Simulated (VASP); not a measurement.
# Mg3Pd5 (R-3m) in VASP: further runs

Mg3Pd5 is run at these levels: r2SCAN; tasks: single point, relaxation of cell and atoms.

All numbers are computed with VASP 6.6.1; they aren't measurements. Logs are shortened: lines on timing, memory, paths and dates and some standing lists are left out, and cuts for length are marked.

## Step 1: The cell of the first run

Symmetry: R-3m, No. 166, trigonal system. The conventional cell has a = 5.730 Å, b = 5.730 Å, c = 13.149 Å, α = 90.00°, β = 90.00°, γ = 120.00°. Pd (site symmetry -3m) has 6 Mg at 2.75 Å and 6 Pd at 2.86 Å within 3.6 Å. Pd (site symmetry 2/m) has 8 Pd at 2.75 to 2.86 Å and 4 Mg at 2.75 Å within 3.6 Å. Pd (site symmetry -3m) has 6 Pd at 2.75 Å and 6 Mg at 2.86 Å within 3.6 Å. Mg (site symmetry 2/m) has 8 Pd at 2.75 to 2.86 Å and 4 Mg at 2.86 Å within 3.6 Å.

## Step 2: Single point, r2SCAN

Contents of POSCAR:

```
Mg3Pd5
1.0
    0.0000000000      4.0514386684      4.0514386684
    4.0514386684      0.0000000000      4.0514386684
    3.8810096632      3.8810096632      0.1704290052
Pd Mg
5 3
Direct
    0.0000000000      0.0000000000      0.0000000000
    0.0000000000      0.5000000000      0.0000000000
    0.5000000000      0.0000000000      0.0000000000
    0.5000000000      0.5000000000      0.0000000000
    0.5000000000      0.5000000000      0.5000000000
    0.0000000000      0.0000000000      0.5000000000
    0.0000000000      0.5000000000      0.5000000000
    0.5000000000      0.0000000000      0.5000000000
```

Contents of INCAR.step1:

```
SYSTEM = Mg3Pd5
PREC     = Accurate       ! precision mode
ENCUT    = 660            ! plane-wave cutoff, eV
ISMEAR   = 0              ! smearing method
SIGMA    = 0.05           ! smearing width, eV
LREAL    = .False.        ! projectors in reciprocal space
LASPH    = .True.         ! aspherical terms in the spheres
NELM     = 120            ! most SCF steps
NBANDS   = 38             ! bands
GGA      = PE             ! functional
ALGO     = Normal         ! electronic algorithm
EDIFF    = 1E-5           ! SCF threshold, eV
LWAVE    = .True.         ! write WAVECAR
LCHARG   = .False.        ! write CHGCAR
GGA_COMPAT= .False.
```

Contents of INCAR.step2:

```
SYSTEM = Mg3Pd5
PREC     = Accurate       ! precision mode
ENCUT    = 660            ! plane-wave cutoff, eV
EDIFF    = 1E-6           ! SCF threshold, eV
ISMEAR   = 0              ! smearing method
SIGMA    = 0.05           ! smearing width, eV
LREAL    = .False.        ! projectors in reciprocal space
LASPH    = .True.         ! aspherical terms in the spheres
NELM     = 120            ! most SCF steps
ALGO     = Normal         ! electronic algorithm
ISIF     = 2              ! what is computed and relaxed
LWAVE    = .False.        ! write WAVECAR
LCHARG   = .False.        ! write CHGCAR
METAGGA  = R2SCAN         ! meta-GGA
LMIXTAU  = .True.       
NBANDS   = 38             ! bands
ISTART   = 1            
GGA_COMPAT= .False.
```

Contents of KPOINTS:

```
regular mesh
0
Gamma
  4 4 4
  0 0 0
```

Potentials or basis: VASP PAW PBE potentials, release 64 (Pd, Mg).

Run with:

```bash
$ cat potpaw_PBE.64/Pd/POTCAR potpaw_PBE.64/Mg/POTCAR > POTCAR
$ cp INCAR.step1 INCAR
$ mpirun -np 1 vasp_std > vasp.out
$ cp INCAR.step2 INCAR
$ mpirun -np 1 vasp_std > vasp.out
```

OUTCAR:

```text
SYSTEM = Mg3Pd5
   PREC = Accurate
   ENCUT = 660
   EDIFF = 1E-6
   ISMEAR = 0
   LREAL = .False.
   LASPH = .True.
   NELM = 120
   ISIF = 2
   METAGGA = R2SCAN
   ISTART = 1

 ion  position               nearest neighbor table
   1  0.000  0.000  0.000-   6 2.75   6 2.75   7 2.75   8 2.75   7 2.75   8 2.75   2 2.86   4 2.86
                             2 2.86   3 2.86   4 2.86   3 2.86
   2  0.000  0.500  0.000-   7 2.75   5 2.75   6 2.75   7 2.75   6 2.75   5 2.75   1 2.86   3 2.86
                             1 2.86   3 2.86   4 2.86   4 2.86
   3  0.500  0.000  0.000-   8 2.75   5 2.75   6 2.75   8 2.75   5 2.75   6 2.75   2 2.86   4 2.86
                             1 2.86   1 2.86   2 2.86   4 2.86
   4  0.500  0.500  0.000-   5 2.75   5 2.75   7 2.75   8 2.75   8 2.75   7 2.75   1 2.86   3 2.86
                             2 2.86   1 2.86   2 2.86   3 2.86
   5  0.500  0.500  0.500-   4 2.75   2 2.75   3 2.75   4 2.75   3 2.75   2 2.75   8 2.86   6 2.86
                             8 2.86   7 2.86   6 2.86   7 2.86
   6  0.000  0.000  0.500-   1 2.75   1 2.75   2 2.75   3 2.75   2 2.75   3 2.75   8 2.86   5 2.86
                             7 2.86   7 2.86   5 2.86   8 2.86
   7  0.000  0.500  0.500-   2 2.75   1 2.75   2 2.75   4 2.75   1 2.75   4 2.75   6 2.86   6 2.86
                             8 2.86   5 2.86   5 2.86   8 2.86
   8  0.500  0.000  0.500-   3 2.75   1 2.75   3 2.75   4 2.75   4 2.75   1 2.75   6 2.86   5 2.86
                             7 2.86   5 2.86   6 2.86   7 2.86

  LATTYP: Found a trigonal (rhomboedric) cell.
 ALAT       =     5.4912219093
 COS(alpha) =     0.4556470906

  Lattice vectors:

 A1 = (   3.8810096632,  -0.1704290052,  -3.8810096632)
 A2 = (  -0.1704290052,   3.8810096632,  -3.8810096632)
 A3 = (   3.8810096632,   3.8810096632,   0.1704290052)

Analysis of symmetry for initial positions (statically):
=====================================================================
 Subroutine PRICEL returns:
 Original cell was already a primitive cell.

 Routine SETGRP: Setting up the symmetry group for a
 trigonal (rhombohedral) supercell.

 Subroutine GETGRP returns: Found 12 space group operations
 (whereof 12 operations were pure point group operations)
 out of a pool of 12 trial point group operations.

The static configuration has the point symmetry D_3d.

Analysis of symmetry for dynamics (positions and initial velocities):
=====================================================================
 Subroutine PRICEL returns:
 Original cell was already a primitive cell.

 Routine SETGRP: Setting up the symmetry group for a
 trigonal (rhombohedral) supercell.

 Subroutine GETGRP returns: Found 12 space group operations
 (whereof 12 operations were pure point group operations)
 out of a pool of 12 trial point group operations.

The dynamic configuration has the point symmetry D_3d.

 Subroutine INISYM returns: Found 12 space group operations
 (whereof 12 operations are pure point group operations),
 and found     1 'primitive' translations

----------------------------------------------------------------------------------------

                                     Primitive cell

  volume of cell :     124.6095

  direct lattice vectors                    reciprocal lattice vectors
     0.000000000  4.051438668  4.051438668    -0.126183536  0.120642366  0.126183536
     4.051438668  0.000000000  4.051438668     0.120642366 -0.126183536  0.126183536
     3.881009663  3.881009663  0.170429005     0.131724706  0.131724706 -0.131724706

  length of vectors
     5.729599512  5.729599512  5.491221909     0.215404618  0.215404618  0.228153883

  position of ions in fractional coordinates (direct lattice)
     0.000000000  0.000000000  0.000000000
     0.000000000  0.500000000  0.000000000
     0.500000000  0.000000000  0.000000000
     0.500000000  0.500000000  0.000000000
     0.500000000  0.500000000  0.500000000
     1.000000000  1.000000000  0.500000000
     1.000000000  0.500000000  0.500000000
     0.500000000  1.000000000  0.500000000

  ion indices of the primitive-cell ions
   primitive index   ion index
                 1           1
                 2           2
                 3           3
                 4           4
                 5           5
                 6           6
                 7           7
                 8           8

----------------------------------------------------------------------------------------

 KPOINTS: regular mesh

Automatic generation of k-mesh.
 Grid dimensions read from file:
 generate k-points for:    4    4    4

 Generating k-lattice:

  Cartesian coordinates                     Fractional coordinates (reciprocal lattice)
    -0.031545884  0.030160591  0.031545884     0.250000000  0.000000000 -0.000000000
     0.030160591 -0.031545884  0.031545884     0.000000000  0.250000000 -0.000000000
     0.032931176  0.032931176 -0.032931176     0.000000000  0.000000000  0.250000000

  Length of vectors
     0.053851155  0.053851155  0.057038471

  Shift w.r.t. Gamma in fractional coordinates (k-lattice)
     0.000000000  0.000000000  0.000000000

 Subroutine IBZKPT returns following result:
 ===========================================

 Found     13 irreducible k-points:

 Following reciprocal coordinates:
            Coordinates               Weight
  0.000000  0.000000  0.000000      1.000000
  0.250000  0.000000 -0.000000      6.000000
  0.500000  0.000000 -0.000000      3.000000
  0.250000  0.250000 -0.000000      6.000000
  0.500000  0.250000 -0.000000     12.000000
 -0.250000  0.250000  0.000000      6.000000
  0.500000  0.500000 -0.000000      3.000000
  0.000000  0.000000  0.250000      2.000000
  0.500000  0.000000  0.250000      6.000000
 -0.250000  0.000000  0.250000      6.000000
 -0.250000  0.500000  0.250000      6.000000
 -0.250000 -0.250000  0.250000      6.000000
  0.000000  0.000000  0.500000      1.000000
   k-points           NKPTS =     13   k-points in BZ     NKDIM =     13   number of bands    NBANDS=     38
   number of dos      NEDOS =    301   number of ions     NIONS =      8
   total plane-waves  NPLWV = 110592
   dimension x,y,z NGX =    48 NGY =   48 NGZ =   48
   dimension x,y,z NGXF=    96 NGYF=   96 NGZF=   96
   ions per type =               5   3
   NGX,Y,Z   is equivalent  to a cutoff of  13.93, 13.93, 14.53 a.u.
   NGXF,Y,Z  is equivalent  to a cutoff of  27.85, 27.85, 29.06 a.u.
 SYSTEM =  Mg3Pd5
   PREC   = accura    normal or accurate (medium, high low for compatibility)
   ISTART =      1    job   : 0-new  1-cont  2-samecut
   ICHARG =      0    charge: 1-file 2-atom 10-const
   ISPIN  =      1    spin polarized calculation?
   LNONCOLLINEAR =      F non collinear calculations
   LSORBIT =      F    spin-orbit coupling
   LASPH  =      T    aspherical Exc in radial PAW
   ENCUT  =  660.0 eV  48.51 Ry    6.96 a.u.  12.00 12.00 11.50*2*pi/ulx,y,z
   NELM   =    120;   NELMIN=  2; NELMDL=  0     # of ELM steps
   EDIFF  = 0.1E-05   stopping-criterion for ELM
   LREAL  =      F    real-space projection
   EDIFFG = 0.1E-04   stopping-criterion for IOM
   NSW    =      0    number of steps for IOM
   IBRION =     -1    ionic relax: 0-MD 1-quasi-New 2-CG
   NFREE  =      0    steps in history (QN), initial steepest desc. (CG)
   ISIF   =      2    stress and relaxation
   ISYM   =      2    0-nonsym 1-usesym 2-fastsym
   POTIM  = 0.5000    time-step for ionic-motion
   TEBEG  =    0.0;   TEEND  =   0.0 temperature during run
   PSTRESS=    0.0 pullay stress
   NELECT =      56.0000    total number of electrons
   NUPDOWN=      -1.0000    fix difference up-down
   EMIN   =  10.00;   EMAX   =-10.00  energy-range for DOS
   EFERMI =   0.00;   METHOD = LEGACY
   ISMEAR =     0;   SIGMA  =   0.05  broadening in eV -4-tet -1-fermi 0-gaus
   EFERMI_NEDOS =   21; number of points for ismear=-14 and -15
   IALGO  =     38    algorithm
   IMIX   =      4    mixing-type and parameters
     AMIX     =   0.40;   BMIX     =  1.00
     AMIX_MAG =   1.60;   BMIX_MAG =  1.00
  volume/ion in A,a.u.               =      15.58       105.11
  Fermi-wavevector in a.u.,A,eV,Ry     =   1.253970  2.369659 21.394348  1.572440
  Thomas-Fermi vector in A             =   2.387797
   LORBIT       =      0    0 simple, 1 ext, 2 COOP (PROOUT), +10 PAW based schemes
   METAGGA = R2SCAN    functional components
   LHFCALC =     F    Hartree Fock is set to
   AEXX    =    0.0000 exact exchange contribution
   IVDW    =     0    specifies the selected vdW correction
   LEPSILON=     F    determine dielectric tensor
   LRPA    =     F    only Hartree local field effects (RPA)
 non-spin polarized calculation
 Gauss-broadening in eV      SIGMA  =   0.05
  energy-cutoff  :      660.00
  volume of cell :      124.61
 maximum number of plane-waves:      4804
   NGX = 25   NGY = 25   NGZ = 23

 number of electron      56.0000010 magnetization

 Free energy of the ion-electron system (eV)
  ---------------------------------------------------
  ext. energy  EPLUGINS =         0.00000000
  ---------------------------------------------------
  free energy    TOTEN  =      -131.22252836 eV

  energy without entropy =     -131.21629714  energy(sigma->0) =     -131.21941275

 E-fermi :   7.3476     XC(G=0): -12.5226

 val. band max:        7.3381433216   @ k =   0.0000   0.0000   0.0000
 cond. band min:       7.3492493360   @ k =   0.5000   0.2500  -0.0000
 fundamental gap:      0.0111060144
 Fermi energy:         7.3475630606

 k-point     1 :       0.0000    0.0000    0.0000
  band No.  band energies     occupation
      1      -0.4811      2.00000
      2       2.1551      2.00000
      3       2.4057      2.00000
      4       2.4057      2.00000
      5       2.6044      2.00000
      6       2.6044      2.00000
[... 30 lines left out ...]
     37      12.2989      0.00000
     38      14.0154      0.00000
[... 490 lines left out ...]
     37      15.5513      0.00000
     38      15.5513      0.00000

------------------------ aborting loop because EDIFF is reached ----------------------------------------

  FORCE on cell =-STRESS in cart. coord.  units (eV):
  Direction    XX          YY          ZZ          XY          YZ          ZX
  --------------------------------------------------------------------------------------
  -------------------------------------------------------------------------------------
  Total        0.0476545      0.0476545      0.0476545      0.0134149     -0.0134149     -0.0134149
  in kB        0.6127215      0.6127215      0.6127215      0.1724829     -0.1724829     -0.1724829
  external PRESSURE =       0.6127215 kB  Pullay stress =       0.0000000 kB

 VOLUME and BASIS-vectors are now :
 -----------------------------------------------------------------------------
  energy-cutoff  :      660.00
  volume of cell :      124.61
      direct lattice vectors                 reciprocal lattice vectors
     0.000000000  4.051438668  4.051438668    -0.126183536  0.120642366  0.126183536
     4.051438668  0.000000000  4.051438668     0.120642366 -0.126183536  0.126183536
     3.881009663  3.881009663  0.170429005     0.131724706  0.131724706 -0.131724706

 POSITION                                       TOTAL-FORCE (eV/Angst)
 -----------------------------------------------------------------------------------
      0.00000      0.00000      0.00000         0.000000      0.000000      0.000000
      2.02572      0.00000      2.02572         0.000000      0.000000      0.000000
      0.00000      2.02572      2.02572         0.000000      0.000000     -0.000000
      2.02572      2.02572      4.05144        -0.000000     -0.000000      0.000000
      3.96622      3.96622      4.13665         0.000000      0.000000     -0.000000
      1.94050      1.94050      0.08521         0.000000      0.000000      0.000000
      3.96622      1.94050      2.11093         0.000000      0.000000     -0.000000
      1.94050      3.96622      2.11093         0.000000      0.000000      0.000000
 -----------------------------------------------------------------------------------
    total drift:                                0.000000      0.000000      0.000000

  FREE ENERGIE OF THE ION-ELECTRON SYSTEM (eV)
  ---------------------------------------------------
  free  energy   TOTEN  =      -131.2225283586 eV

  energy  without entropy=     -131.2162971355  energy(sigma->0) =     -131.21941275
```

It took 2.6 min on 1 thread of Intel Xeon 6975P-C (Granite Rapids), shared host; peak memory 0.39 GiB.

What came out:

| Item | Value |
| --- | --- |
| Free energy | -131.2225 eV |
| Pressure | 0.1 GPa |
| Band gap on the k mesh | zero (bands 28 and 29 overlap by 1.14 eV) |

Caveat: the PAW data sets were made with another functional, which shifts forces and pressure a little.

(Continued in part 2 of 2.)
